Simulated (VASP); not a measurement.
These are PBEsol GGA, VASP's PBE PAW potentials (set 64) (plane waves; VASP 6.6.1) values and carry that method's errors.

The input files of a VASP run:

### INCAR
```
SYSTEM  =  Mg3Sb2
PREC  =  Accurate; ENCUT  =  400; LREAL  =  .False.
LASPH  =  .True.; NBANDS  =  36
EDIFF  =  1E-7; NELM  =  100; ALGO  =  Normal
LMAXMIX  =  4
ISMEAR  =  0; SIGMA  =  0.01
GGA  =  PS
LWAVE  =  .False.; LCHARG  =  .False.; NEDOS  =  1001
LOPTICS  =  .True.; CSHIFT  =  0.1
```

**POSCAR**
```
Mg3Sb2
1
    2.2790155319    -3.9473708510    -0.0000000000
    2.2790155319     3.9473708510     0.0000000000
    0.0000000000     0.0000000000     7.1789975722
Mg Sb
3 2
Direct
  1.0000000000   0.0000000000   0.0000000000
  0.3333330000   0.6666670000   0.6329262257
  0.6666670000   0.3333330000   0.3670737743
  0.3333330000   0.6666670000   0.2238881102
  0.6666670000   0.3333330000   0.7761118898
```

KPOINTS:
```
Automatic mesh
0
Gamma
13 13 7
0 0 0
```

POTCAR, in this order: Mg Sb (PBE.64 set). Program: vasp_std.

Question: What does the run give for the energy per atom (σ→0)?

Answer: 
The energy per atom (σ→0) comes out as -3.232 eV/atom.

OSZICAR:
```
...
DAV:   9    -0.161611200938E+02    0.49109E-04   -0.46212E-04 10900   0.820E-02    0.643E-02
DAV:  10    -0.161611066989E+02    0.13395E-04   -0.74759E-05 10196   0.274E-02    0.255E-02
DAV:  11    -0.161611051603E+02    0.15386E-05   -0.72199E-06 10536   0.862E-03    0.141E-02
DAV:  12    -0.161611044576E+02    0.70271E-06   -0.15746E-06 10360   0.324E-03    0.540E-03
DAV:  13    -0.161611046065E+02   -0.14896E-06   -0.21784E-07 10464   0.120E-03    0.807E-04
DAV:  14    -0.161611045875E+02    0.18995E-07   -0.15274E-08  6940   0.354E-04
   1 F= -.16161105E+02 E0= -.16161105E+02  d E =-.180870E-24
 imaginary and real dielectric function
```

The compound is Mg3Sb2 in the a-la2o3 structure. It was relaxed first.
